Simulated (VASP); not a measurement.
Computed with PBE GGA, VASP's PBE PAW potentials (set 64) (plane waves; VASP 6.6.1).

VASP input:

### POSCAR
```
Fe(211) slab
1
    2.4540831599    -0.0000000000    -0.0000000000
   -0.0000000000     4.0075009467     0.0000000000
   -0.0000000000     0.0000000000    24.0653680621
Fe
8
Direct
  0.3333330000   0.7500000000   0.3317490000
  0.6666670000   0.2500000000   0.3798200000
  1.0000000000   0.7500000000   0.4278920000
  0.3333330000   0.2500000000   0.4759640000
  0.6666670000   0.7500000000   0.5240360000
  0.0000000000   0.2500000000   0.5721080000
  0.3333330000   0.7500000000   0.6201800000
  0.6666670000   0.2500000000   0.6682510000
```

File KPOINTS:
```
Automatic mesh
0
Gamma
11 7 1
0 0 0
```

**INCAR**
```
! general
SYSTEM  = Fe(211) slab
PREC    = Normal
ENCUT   = 400
LREAL   = F
LASPH   = T

! electronic loop
EDIFF   = 1E-5
NELM    = 100
NELMIN  = 4
ALGO    = Normal
LMAXMIX = 4

! smearing
ISMEAR  = 1
SIGMA   = 0.1

! functional
GGA     = PE

! spin
ISPIN   = 2
MAGMOM  = 2.5 2.5 2.5 2.5 2.5 2.5 2.5 2.5

! ions
IBRION  = 2
NSW     = 50
ISIF    = 2
EDIFFG  = -0.03

! output
LWAVE   = T
LCHARG  = F
LORBIT  = 10

! other
LDIPOL  = T
IDIPOL  = 3
DIPOL   = 0.5 0.5 0.5
```

POTCAR, in this order: Fe (PBE.64 set). Program: vasp_std.

Problem. What does the run give for the energy per atom (σ→0), cell moment, band gap (on the k-mesh)?

Solution. 
| Quantity | Result |
|---|---|
| energy per atom (σ→0) | -7.842 eV/atom |
| cell moment | 20.23 μB |
| band gap (on the k-mesh) | none (metal, semimetal or under 0.01 eV) |

File OSZICAR:
```
...
DAV:   1    -0.627311940549E+02    0.29790E-02   -0.53236E-01  4608   0.300E+00    0.490E-01
DAV:   2    -0.627345104280E+02   -0.33164E-02   -0.77892E-03  6248   0.103E+00    0.440E-01
DAV:   3    -0.627394134466E+02   -0.49030E-02   -0.19245E-02  6736   0.267E+00    0.966E-01
DAV:   4    -0.627344510748E+02    0.49624E-02   -0.11293E-02  6864   0.205E+00    0.106E-01
DAV:   5    -0.627344785198E+02   -0.27445E-04   -0.60658E-04  6888   0.344E-01    0.984E-02
DAV:   6    -0.627344133032E+02    0.65217E-04   -0.14832E-04  5872   0.224E-01    0.325E-02
DAV:   7    -0.627344180799E+02   -0.47767E-05   -0.54732E-05  5360   0.914E-02
  14 F= -.62734418E+02 E0= -.62735913E+02  d E =-.251830E-03  mag=    20.2271
```

The cell is a thin slab with vacuum, built from Fe (bcc): (211) face.
